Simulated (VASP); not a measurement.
Level of theory: PBE GGA, VASP's PBE PAW potentials (set 64) (plane waves; VASP 6.6.1).

The input files of a VASP run:

### KPOINTS
```
Automatic mesh
0
Gamma
6 6 1
0 0 0
```

INCAR:
```
SYSTEM = Ir16HO
PREC = Normal; ENCUT = 400; LREAL = F
LASPH = T
EDIFF = 1E-6; NELM = 100; NELMIN = 4
ALGO = Normal; LMAXMIX = 6
ISMEAR = 1; SIGMA = 0.1
GGA = PE
LWAVE = F; LCHARG = F; LORBIT = 11
LVHAR = T
DIPOL = 0.5 0.5 0.5
LDIPOL = T; IDIPOL = 3
```

**POSCAR**
```
Ir16HO
1
    5.4755939286     0.0000000000     0.0000000000
    2.7377969643     4.7420032037     0.0000000000
    0.0000000000     0.0000000000    20.8222511938
Ir O H
16 1 1
Direct
  0.0000000000   0.0000000000   0.3423589569
  0.4989019907   0.0021960187   0.3421043454
  0.0021960187   0.4989019907   0.3421043454
  0.4989019907   0.4989019907   0.3421043454
  0.1664026647   0.1664026647   0.4478704915
  0.6671956705   0.1664026647   0.4478704915
  0.1664026647   0.6671956705   0.4478704915
  0.6666670000   0.6666670000   0.4466847477
  0.8347882381   0.3304225239   0.5543094663
  0.3333330000   0.3333330000   0.5532059754
  0.8347882381   0.8347882381   0.5543094663
  0.3304225239   0.8347882381   0.5543094663
  0.0000000000   0.0000000000   0.6620342481
  0.4989971507   0.0020056987   0.6579909075
  0.0020056987   0.4989971507   0.6579909075
  0.4989971507   0.4989971507   0.6579909075
  0.0000000000   0.0000000000   0.7563116568
  0.0000000000   0.0000000000   0.8025777828
```

POTCAR, in this order: Ir O H (PBE.64 set). Program: vasp_std. Read from the step before: WAVECAR.

Unless said otherwise, spin-orbit coupling is left out, though it shifts the bands of the heavy elements here.

### Question
Estimate the energy per atom (σ→0), band gap (on the k-mesh).

### Answer

```yaml
energy per atom (σ→0): -7.991 eV/atom
band gap (on the k-mesh): none (metal, semimetal or under 0.01 eV)
```

OSZICAR:
```
...
DAV:   7    -0.143839301561E+03    0.14294E-02   -0.61274E-03  1758   0.586E-01    0.175E-01
DAV:   8    -0.143839296515E+03    0.50459E-05   -0.91922E-04  2048   0.151E-01    0.174E-01
DAV:   9    -0.143839314170E+03   -0.17655E-04   -0.13095E-04  1598   0.569E-02    0.169E-01
DAV:  10    -0.143839196361E+03    0.11781E-03   -0.68905E-04  1960   0.133E-01    0.685E-02
DAV:  11    -0.143839193817E+03    0.25439E-05   -0.19160E-04  2022   0.837E-02    0.538E-02
DAV:  12    -0.143839191250E+03    0.25671E-05   -0.30408E-05  2022   0.339E-02    0.506E-02
DAV:  13    -0.143839191048E+03    0.20206E-06   -0.11200E-06   790   0.589E-03
   1 F= -.14383919E+03 E0= -.14383856E+03  d E =-.188649E-02
```

The cell is a thin slab with vacuum, built from Ir (fcc): (111) face, OH adsorbed on top of an Ir atom. The O–H bond stands upright, held so by symmetry; OH on such a site usually tilts, which lowers the energy. The run is not spin-polarised.
